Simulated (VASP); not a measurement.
# Which native defect does TiAs form most easily?, part 3 of 6

Wanted: a map of the native defects of TiAs, all in one supercell and at one level. The start is a cell from a database of measured crystal structures.

VASP 6.6.1, plane waves and PAW; the level of theory is named at each step.

So far. Step 3 (Relax the host again, on a new basis): The start already met the threshold, so nothing moved. Step 4 (The perfect supercell): The host is treated as a metal, as its relaxation found a gap under 0.3 eV or none, and only the neutral defect is run.

The database entry behind the starting cell differs from later determinations by our own check (an axis about 2.0 % long against later determinations), so it need not match the best structure at ambient conditions.

**5. Reference As**

This step: PBEsol; plane waves and PAW (As) (VASP 6.6.1).

System of this step: As. Symmetry: R-3m, No. 166, trigonal system. Conventional cell: a = 3.756 Å, b = 3.756 Å, c = 10.544 Å, α = 90.00°, β = 90.00°, γ = 120.00°. As has 3 As at 2.50 Å nearest.

The reference for As is its crystal, relaxed at the cutoff of the large cell.

Contents of INCAR:

```
SYSTEM = As
PREC = Normal
ENCUT = 300
EDIFF = 1E-05
NELM = 120
ISMEAR = 0
SIGMA = 0.1
LREAL = Auto
ALGO = Fast
GGA = PS
NBANDS = 11
LORBIT = 11
LWAVE = .FALSE.
LCHARG = .FALSE.
KPAR = 8
IBRION = 2
NSW = 25
ISIF = 3
EDIFFG = -0.02
POTIM = 0.4
```

Contents of POSCAR:

```
As
1.0
    3.6782193145     -1.8781913306      0.0000000000
    3.6782193145      1.8781913306      0.0000000000
    2.7191675635      0.0000000000      3.1085410986
As
2
Direct
    0.7740000000      0.7740000000      0.7740000000
    0.2260000000      0.2260000000      0.2260000000
```

Contents of KPOINTS:

```
Automatic mesh
0
Gamma
9 9 9
0 0 0
```

Potentials, in the order of the species: As (PBE family, release 64).

On the command line:

```sh
> mpirun -np 8 vasp_std
```

What it wrote:

```text
[banner, memory and clock lines left out]
running    8 mpi-ranks, on    1 nodes
 distrk:  each k-point on    1 cores,    8 groups
 distr:  one band on    1 cores,    1 groups

 POSCAR found type information on POSCAR As
 POSCAR found :  1 types and       2 ions
 [... a notice as in an earlier step ...]

|                                                                             |
|               ----> ADVICE to this user running VASP <----                  |
|                                                                             |
|     You have a (more or less) 'small supercell' and for smaller cells       |
|     it is recommended to use the reciprocal-space projection scheme!        |
|     The real-space optimization is not efficient for small cells and it     |
|     is also less accurate ...                                               |
|     Therefore, set LREAL=.FALSE. in the INCAR file.                         |
|                                                                             |

 [... a notice as in an earlier step ...]

 LDA part: xc-table for (Slater+PW92), standard interpolation
 POSCAR, INCAR and KPOINTS ok, starting setup
 FFT: planning ... GRIDC
 FFT: planning ... GRID_SOFT
 FFT: planning ... GRID
 WAVECAR not read
 entering main loop
       N       E                     dE             d eps       ncg     rms          rms(c)
DAV:   1     0.181579183945E+02    0.18158E+02   -0.31020E+03  1878   0.486E+02
DAV:   2    -0.925239260061E+01   -0.27410E+02   -0.26130E+02  2584   0.956E+01
DAV:   3    -0.102347670628E+02   -0.98237E+00   -0.97971E+00  2255   0.188E+01
DAV:   4    -0.102387368770E+02   -0.39698E-02   -0.39696E-02  2165   0.142E+00
DAV:   5    -0.102387479531E+02   -0.11076E-04   -0.11077E-04  2216   0.727E-02    0.348E+00
RMM:   6    -0.102133490346E+02    0.25399E-01   -0.51559E-03  1870   0.460E-01    0.208E+00
RMM:   7    -0.102003856415E+02    0.12963E-01   -0.12378E-02  1888   0.768E-01    0.686E-02
RMM:   8    -0.102004113786E+02   -0.25737E-04   -0.75508E-04  1870   0.217E-01    0.237E-02
RMM:   9    -0.102004289967E+02   -0.17618E-04   -0.80014E-05  1861   0.710E-02    0.152E-02
RMM:  10    -0.102004300509E+02   -0.10542E-05   -0.83679E-06  1308   0.223E-02
   1 F= -.10200430E+02 E0= -.10199909E+02  d E =-.102004E+02
 curvature:   0.00 expect dE= 0.000E+00 dE for cont linesearch  0.000E+00
 trial: gam= 0.00000 g(F)=  0.162E-01 g(S)=  0.452E-02 ort = 0.000E+00 (trialstep = 0.100E+01)
 search vector abs. value=  0.207E-01
 bond charge predicted
       N       E                     dE             d eps       ncg     rms          rms(c)
DAV:   1    -0.102103551612E+02   -0.99262E-02   -0.37806E-01  1927   0.343E+00    0.235E-01
RMM:   2    -0.102104159364E+02   -0.60775E-04   -0.15706E-02  1870   0.802E-01    0.171E-01
RMM:   3    -0.102098458322E+02    0.57010E-03   -0.17508E-03  1870   0.286E-01    0.456E-02
RMM:   4    -0.102098312137E+02    0.14619E-04   -0.14674E-04  1870   0.922E-02    0.183E-02
RMM:   5    -0.102098265983E+02    0.46154E-05   -0.22905E-05  1503   0.333E-02
   2 F= -.10209827E+02 E0= -.10209285E+02  d E =-.939655E-02
[...]
3 F= -.10209879E+02 E0= -.10209338E+02  d E =-.944847E-02
[...]
4 F= -.10214997E+02 E0= -.10214383E+02  d E =-.511800E-02
[...]
5 F= -.10219074E+02 E0= -.10218457E+02  d E =-.919539E-02
[...]
6 F= -.10222526E+02 E0= -.10222025E+02  d E =-.345190E-02
[...]
7 F= -.10223657E+02 E0= -.10223213E+02  d E =-.458304E-02
 curvature:  -2.02 expect dE=-0.169E-03 dE for cont linesearch -0.276E-04
 ZBRENT: extrapolating
 opt :   2.6143  next Energy=   -10.223683 (dE=-0.461E-02)
 bond charge predicted
       N       E                     dE             d eps       ncg     rms          rms(c)
DAV:   1    -0.102237113397E+02   -0.56975E-04   -0.37719E-03  2221   0.332E-01    0.312E-02
RMM:   2    -0.102236933549E+02    0.17985E-04   -0.14687E-04  1868   0.776E-02    0.168E-02
RMM:   3    -0.102236834580E+02    0.98969E-05   -0.25168E-05  1648   0.308E-02
   8 F= -.10223683E+02 E0= -.10223246E+02  d E =-.460955E-02
 curvature:  -1.89 expect dE=-0.101E-03 dE for cont linesearch -0.218E-07
 trial: gam=-0.00768 g(F)=  0.643E-05 g(S)=  0.468E-04 ort = 0.771E-05 (trialstep = 0.159E+01)
 search vector abs. value=  0.534E-04
 reached required accuracy - stopping structural energy minimisation
```

Run time: 9 s. Hardware: 8 MPI ranks of Intel Xeon Platinum 8259CL at 2.50GHz (Skylake/Cascade Lake), shared host; peak memory 0.97 GiB.

From OUTCAR (step 5):

```text
   k-points           NKPTS =     85   k-points in BZ     NKDIM =     85   number of bands    NBANDS=     11

   ENCUT  =  300.0 eV  22.05 Ry    4.70 a.u.   5.83  5.83  5.83*2*pi/ulx,y,z

   NELECT =      10.0000    total number of electrons

 E-fermi :   5.5865

 k-point     1 :       0.0000    0.0000    0.0000
  band No.  band energies     occupation
      1      -9.5159      2.00000
      2       0.0698      2.00000
      3       3.2721      2.00000
      4       3.5424      2.00000
      5       3.5424      2.00000
      6       7.7328      0.00000
      7       8.7530      0.00000
      8       8.7530      0.00000
      9      12.0412      0.00000
     10      12.0412      0.00000
    ...

  Total        0.0246715      0.0303599      0.0298184     -0.0000000     -0.0000000     -0.0017550
  in kB        0.9468358      1.1651433      1.1443636     -0.0000000     -0.0000000     -0.0673526
  external PRESSURE =       1.0854475 kB  Pullay stress =       0.0000000 kB

 POSITION                                       TOTAL-FORCE (eV/Angst)
 -----------------------------------------------------------------------------------
      7.40722     -0.00000      2.28529        -0.008720      0.000000     -0.002690
      2.21776     -0.00000      0.68423         0.008720     -0.000000      0.002690
 -----------------------------------------------------------------------------------
    total drift:                               -0.000000     -0.000000      0.000000

  FREE ENERGIE OF THE ION-ELECTRON SYSTEM (eV)
  ---------------------------------------------------
  free  energy   TOTEN  =       -10.2236834580 eV

  energy  without entropy=      -10.2228088636  energy(sigma->0) =      -10.22324616

[... 1 part as in an earlier step ...]

[... 15 further parts left out ...]
```

CONTCAR:

```
As
   1.00000000000000
     3.5307970137208935   -1.8945630245913909   -0.0553747832066043
     3.5307970137208935    1.8945630245913909   -0.0553747832066042
     2.5633854638356230   -0.0000000000000000    3.0802626408820455
  As
     2
Direct
     0.7695833395225161    0.7695833395225161    0.7695833395225162
     0.2304166604774841    0.2304166604774841    0.2304166604774838
```

The gap is read on the k-mesh alone, so it is an upper bound where the band edges lie off the mesh. The gap is under twice the smearing width, so the edge states are partly filled and the run can't tell a small gap from a semimetal. The run keeps the 12 symmetry operations of its start, so it cannot find a distortion of lower symmetry.

Step by step:

```csv
step,energy less that of the first step (eV),largest force (eV/Å),pressure (GPa),volume (Å³)
1,0.0000,0.4574,0.92,42.95
2,-0.0094,0.0625,-1.16,43.57
3,-0.0094,0.0904,-1.09,43.52
4,-0.0146,0.0320,-0.62,42.99
5,-0.0186,0.0559,0.19,42.05
6,-0.0221,0.0200,0.14,41.90
7,-0.0232,0.0054,0.12,41.77
8,-0.0233,0.0091,0.11,41.75
```

| conventional cell, symmetrised | before | after | change |
| --- | --- | --- | --- |
| a (Å) | 3.756 | 3.789 | +0.9 % |
| b (Å) | 3.756 | 3.789 | +0.9 % |
| c (Å) | 10.544 | 10.073 | -4.5 % |
| volume (Å³/atom) | 21.48 | 20.87 | -2.8 % |

The atoms that moved most (Å, as changes of fractional coordinates times the final cell):

```
atom      dx     dy      dz  length
 As1  -0.043  0.000  -0.013   0.044
 As2   0.043  0.000   0.013   0.044
```

Final coordinates:

```
As
1.0
     3.53080   -1.89456   -0.05537
     3.53080    1.89456   -0.05537
     2.56339    0.00000    3.08026
As
2
Direct
  0.76958 0.76958 0.76958
  0.23042 0.23042 0.23042
```

This step gave:

```yaml
electronic_cycles: 38
electrons: 10
free_energy_toten: -10.22 eV
energy_at_zero_smearing: -10.22 eV
fermi_energy: 5.587 eV
labelled_metallic_from_the_levels_on_this_mesh: no
gap_on_the_k_mesh: 0.09800 eV
least_direct_gap_on_the_k_mesh: 0.5994 eV
```

The run ended after 8 ionic steps, 0.023 eV below its first step, once forces and stress met EDIFFG = -0.02.

Energy at zero smearing: -10.22325 eV.

**6. Reference Ti**

This step: PBEsol; plane waves and PAW (Ti) (VASP 6.6.1).

System of this step: Ti. The structure is hexagonal, space group P6_3/mmc (No. 194). Conventional cell: a = 2.950 Å, b = 2.950 Å, c = 4.685 Å, α = 90.00°, β = 90.00°, γ = 120.00°. Nearest to Ti lie 12 Ti at 2.90 to 2.95 Å.

The reference for Ti is its crystal, relaxed at the cutoff of the large cell.

INCAR, as its differences from that of step 5:

```diff
@@ -1,2 +1,2 @@
-SYSTEM = As
+SYSTEM = Ti
 PREC = Normal
@@ -5,3 +5,3 @@
 NELM = 120
-ISMEAR = 0
+ISMEAR = 1
 SIGMA = 0.1
@@ -10,3 +10,4 @@
 GGA = PS
-NBANDS = 11
+NBANDS = 10
+LASPH = .TRUE.
 LORBIT = 11
```

Contents of POSCAR:

```
Ti
1.0
    2.9500000000      0.0000000000      0.0000000000
   -1.4750000000      2.5547749412      0.0000000000
    0.0000000000      0.0000000000      4.6846000000
Ti
2
Direct
    0.0000000000      0.0000000000      0.0000000000
    0.3333333333      0.6666666667      0.5000000000
```

Contents of KPOINTS:

```
Automatic mesh
0
Gamma
10 10 6
0 0 0
```

The projector-augmented-wave data sets are Ti (PBE family, release 64).

On the command line:

```sh
> mpirun -np 8 vasp_std
```

What it wrote:

```text
[banner, memory and clock lines left out]
running    8 mpi-ranks, on    1 nodes
 distrk:  each k-point on    1 cores,    8 groups
 distr:  one band on    1 cores,    1 groups

 POSCAR found type information on POSCAR Ti
 POSCAR found :  1 types and       2 ions
 [... a notice as in an earlier step ...]

 [... a notice as in an earlier step ...]

 [... a notice as in an earlier step ...]

 LDA part: xc-table for (Slater+PW92), standard interpolation
 POSCAR, INCAR and KPOINTS ok, starting setup
 FFT: planning ... GRIDC
 FFT: planning ... GRID_SOFT
 FFT: planning ... GRID
 WAVECAR not read
 entering main loop
       N       E                     dE             d eps       ncg     rms          rms(c)
DAV:   1     0.407828836490E+01    0.40783E+01   -0.23567E+03  1120   0.454E+02
DAV:   2    -0.181471492209E+02   -0.22225E+02   -0.21279E+02  1146   0.923E+01
DAV:   3    -0.189586152832E+02   -0.81147E+00   -0.79476E+00  1586   0.193E+01
DAV:   4    -0.189669954671E+02   -0.83802E-02   -0.83551E-02  1390   0.172E+00
DAV:   5    -0.189670169536E+02   -0.21486E-04   -0.21486E-04  1332   0.724E-02    0.157E+01
RMM:   6    -0.167389783752E+02    0.22280E+01   -0.42106E+00  1120   0.194E+01    0.398E+00
RMM:   7    -0.165018126789E+02    0.23717E+00   -0.20236E+00  1121   0.908E+00    0.120E+00
RMM:   8    -0.165075452341E+02   -0.57326E-02   -0.29146E-01  1120   0.540E+00    0.739E-01
RMM:   9    -0.165127855224E+02   -0.52403E-02   -0.11719E-01  1121   0.215E+00    0.500E-01
RMM:  10    -0.165103718591E+02    0.24137E-02   -0.31951E-02  1120   0.179E+00    0.823E-02
RMM:  11    -0.165107464558E+02   -0.37460E-03   -0.47701E-03  1128   0.294E-01    0.255E-02
RMM:  12    -0.165107541736E+02   -0.77178E-05   -0.27810E-04  1097   0.964E-02    0.382E-02
RMM:  13    -0.165107528484E+02    0.13252E-05   -0.58448E-05  1008   0.521E-02
   1 F= -.16510753E+02 E0= -.16510140E+02  d E =-.165108E+02
 curvature:   0.00 expect dE= 0.000E+00 dE for cont linesearch  0.000E+00
 trial: gam= 0.00000 g(F)=  0.528E-47 g(S)=  0.146E+00 ort = 0.000E+00 (trialstep = 0.100E+01)
 search vector abs. value=  0.146E+00
 bond charge predicted
       N       E                     dE             d eps       ncg     rms          rms(c)
DAV:   1    -0.165966714588E+02   -0.85917E-01   -0.36812E+00  1120   0.194E+01    0.305E+00
RMM:   2    -0.165598803737E+02    0.36791E-01   -0.55071E-02  1120   0.213E+00    0.120E+00
RMM:   3    -0.165540174317E+02    0.58629E-02   -0.26458E-02  1120   0.923E-01    0.186E-01
RMM:   4    -0.165539326713E+02    0.84760E-04   -0.38136E-03  1120   0.615E-01    0.240E-01
RMM:   5    -0.165547834990E+02   -0.85083E-03   -0.37428E-03  1129   0.420E-01    0.365E-01
RMM:   6    -0.165540629900E+02    0.72051E-03   -0.25724E-03  1120   0.545E-01    0.678E-02
RMM:   7    -0.165540561763E+02    0.68137E-05   -0.14618E-04  1111   0.737E-02    0.175E-02
RMM:   8    -0.165540579128E+02   -0.17366E-05   -0.15151E-05   777   0.290E-02
   2 F= -.16554058E+02 E0= -.16553489E+02  d E =-.433051E-01
[...]
3 F= -.16564076E+02 E0= -.16563404E+02  d E =-.533234E-01
[...]
4 F= -.16564059E+02 E0= -.16563385E+02  d E =-.533060E-01
[...]
5 F= -.16564327E+02 E0= -.16563726E+02  d E =-.267974E-03
 ZBRENT: can't locate minimum, use default step
 trial-energy change:   -0.000268  1 .order   -0.000270   -0.000307   -0.000234
 step:   3.7540(harm=  3.9336)  dis= 0.00000  next Energy=   -16.564702 (dE=-0.643E-03)
 bond charge predicted
       N       E                     dE             d eps       ncg     rms          rms(c)
DAV:   1    -0.165648207165E+02   -0.48780E-03   -0.47199E-02  1120   0.132E+00    0.837E-02
RMM:   2    -0.165646695724E+02    0.15114E-03   -0.18028E-04  1110   0.118E-01    0.443E-02
RMM:   3    -0.165646136048E+02    0.55968E-04   -0.64572E-05  1066   0.500E-02    0.339E-03
RMM:   4    -0.165646135925E+02    0.12373E-07   -0.61110E-06   694   0.152E-02
   6 F= -.16564614E+02 E0= -.16564256E+02  d E =-.554702E-03
 curvature:  -1.92 expect dE=-0.703E-04 dE for cont linesearch -0.231E-04
 trial: gam= 0.00000 g(F)=  0.575E-46 g(S)=  0.366E-04 ort =-0.620E-04 (trialstep = 0.150E+01)
 search vector abs. value=  0.366E-04
 reached required accuracy - stopping structural energy minimisation
```

Run time: 9 s. Hardware: 8 MPI ranks; peak memory 0.84 GiB.

From OUTCAR (step 6):

```text
   k-points           NKPTS =     56   k-points in BZ     NKDIM =     56   number of bands    NBANDS=     10

   ENCUT  =  300.0 eV  22.05 Ry    4.70 a.u.   4.17  4.17  6.62*2*pi/ulx,y,z

   NELECT =       8.0000    total number of electrons

 E-fermi :   3.2240

 k-point     1 :       0.0000    0.0000    0.0000
  band No.  band energies     occupation
      1      -3.0213      2.00000
      2       0.4473      2.00000
      3       4.0093     -0.00000
      4       4.0093     -0.00000
      5       4.2072     -0.00000
      6       4.2116     -0.00000
      7       4.5621     -0.00000
    ...

  Total       -0.0307898     -0.0307898      0.0006806      0.0000000     -0.0000000      0.0000000
  in kB       -1.4907816     -1.4907816      0.0329538      0.0000000     -0.0000000      0.0000000
  external PRESSURE =      -0.9828698 kB  Pullay stress =       0.0000000 kB

 POSITION                                       TOTAL-FORCE (eV/Angst)
 -----------------------------------------------------------------------------------
      0.00000      0.00000      4.54492         0.000000     -0.000000      0.000000
     -0.00000      1.67403      2.27246        -0.000000      0.000000     -0.000000
 -----------------------------------------------------------------------------------
    total drift:                               -0.000000      0.000000     -0.000000

  FREE ENERGIE OF THE ION-ELECTRON SYSTEM (eV)
  ---------------------------------------------------
  free  energy   TOTEN  =       -16.5646135925 eV

  energy  without entropy=      -16.5635414808  energy(sigma->0) =      -16.56425622

[... 2 parts as in an earlier step ...]

[... 14 further parts left out ...]
```

The steps of the relaxation:

| step | energy less that of the first step (eV) | largest force (eV/Å) | pressure (GPa) | volume (Å³) |
| --- | --- | --- | --- | --- |
| 1 | 0.0000 | 0.0000 | -7.21 | 35.31 |
| 2 | -0.0433 | 0.0000 | 3.69 | 32.16 |
| 3 | -0.0533 | 0.0000 | 0.02 | 33.06 |
| 4 | -0.0533 | 0.0000 | -0.14 | 33.10 |
| 5 | -0.0536 | 0.0000 | -0.13 | 33.10 |
| 6 | -0.0539 | 0.0000 | -0.10 | 33.09 |

```csv
"conventional cell, symmetrised",before,after,change
a (Å),2.950,2.899,-1.7 %
b (Å),2.950,2.899,-1.7 %
c (Å),4.685,4.545,-3.0 %
volume (Å³/atom),17.65,16.55,-6.3 %
```

The relaxed structure:

```xyz
2
Lattice="2.8995 0.0000 0.0000 -1.4497 2.5110 0.0000 0.0000 0.0000 4.5449" Properties=species:S:1:pos:R:3 pbc="T T T"
Ti    0.0000    0.0000    0.0000
Ti    0.0000    1.6740    2.2725
```

Numbers from this step:

* electronic cycles: 36
* electrons: 8
* free energy (TOTEN): -16.56 eV
* energy at zero smearing: -16.56 eV
* Fermi energy: 3.224 eV
* labelled metallic, from the levels on this mesh: yes

The run ended after 6 ionic steps, 0.054 eV below its first step, once forces and stress met EDIFFG = -0.02.

Energy at zero smearing: -16.56426 eV.

(Part 3 of 6 ends here.)

[Lines on the potential files, build, host, timing and source positions are cut from VASP's logs without a mark.]

[Logs are printed without paths, hosts, clocks, repeated set-up lines and the standing remarks that a program may print on its own settings, such as how far it seeks lower states.]

[Hosts, paths, dates, database ids (printed as entryN), source tags and the programs' standing remarks are cut or masked in the printed files.]

[In band tables of VASP the shares of atoms and orbitals are scaled to a sum of 1 inside the atoms' spheres.]

[Runs that stopped without an error message from VASP are left out.]
